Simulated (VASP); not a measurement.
Given:

```xyz
2
Lattice="0.0000 2.8471 2.8471 2.8471 0.0000 2.8471 2.8471 2.8471 0.0000" Properties=species:S:1:pos:R:3 pbc="T T T"
Eu     0.0000     0.0000     0.0000
S      2.8471     2.8471     2.8471
```

Calculation: HSE06 screened hybrid, VASP's PBE PAW potentials (set 64) (plane waves; VASP 6.6.1). Numerical set-up: 520 eV cut-off, 6×6×6 Γ-centred mesh, Gaussian smearing of 0.050 eV, potentials Eu_2 S.

The 4f electrons are frozen in the core of the lanthanide potential, so 4f levels, which can set the real gap, and their magnetism are missing.

Q: Give the stress tensor in GPa (positive for a compressed cell).

A: 
```
5.27  0.00  0.00
0.00  5.27  0.00
0.00  0.00  5.27
```
The pressure is its mean diagonal, 5.27 GPa.

The compound is EuS in the rock salt structure. This cell is one point of a volume scan, at 0.91 of the reference volume. The cell's shape comes from a PBE relaxation.
